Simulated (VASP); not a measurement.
Input for VASP

### KPOINTS
```
Automatic mesh
0
Gamma
14 14 14
0 0 0
```

**POSCAR**
```
Ta
1
   -1.6680291714     1.6680291714     1.6597305188
    1.6680291714    -1.6680291714     1.6597305188
    1.6514318662     1.6514318662    -1.6597305188
Ta
1
Direct
  0.0000000000   0.0000000000   0.0000000000
```

**INCAR**
```
SYSTEM = Ta
PREC = Accurate
ENCUT = 480
EDIFF = 1E-7
NELM = 100
ALGO = Normal
LREAL = .FALSE.
LASPH = .TRUE.
ISMEAR = 1
SIGMA = 0.1
GGA = PE
LMAXMIX = 6
LWAVE = .FALSE.
LCHARG = .FALSE.
ISIF = 2
```

POTCAR, in this order: Ta_pv (PBE.64 set). Program: vasp_std.

Translate this PBE calculation to Quantum ESPRESSO's pw.x.

One equivalent input (not run):
```
&CONTROL
  calculation = 'scf'
  pseudo_dir = './pseudo'
  outdir = './out'
  tprnfor = .true.
  tstress = .true.
/
&SYSTEM
  ibrav = 0
  nat = 1
  ntyp = 1
  ecutwfc = 58
  occupations = 'smearing'
  smearing = 'methfessel-paxton'
  degauss = 0.00735
  input_dft = 'pbe'
/
&ELECTRONS
  conv_thr = 7.3e-09
  electron_maxstep = 100
/
ATOMIC_SPECIES
  Ta 180.948 Ta.upf
CELL_PARAMETERS angstrom
    -1.6680292    1.6680292    1.6597305
     1.6680292   -1.6680292    1.6597305
     1.6514319    1.6514319   -1.6597305
ATOMIC_POSITIONS crystal
  Ta   0.0000000  0.0000000  0.0000000
K_POINTS automatic
  14 14 14 0 0 0
```
Limits of the translation: the potentials are each code's own (VASP's PAW set, PseudoDojo norm-conserving files in pw.x), so ENCUT and ecutwfc are chosen apart and not converted; conv_thr bounds pw.x's estimated SCF error, while EDIFF bounds the energy change between steps.

The compound is Ta in the bcc structure. This cell was strained or had an atom moved on purpose.
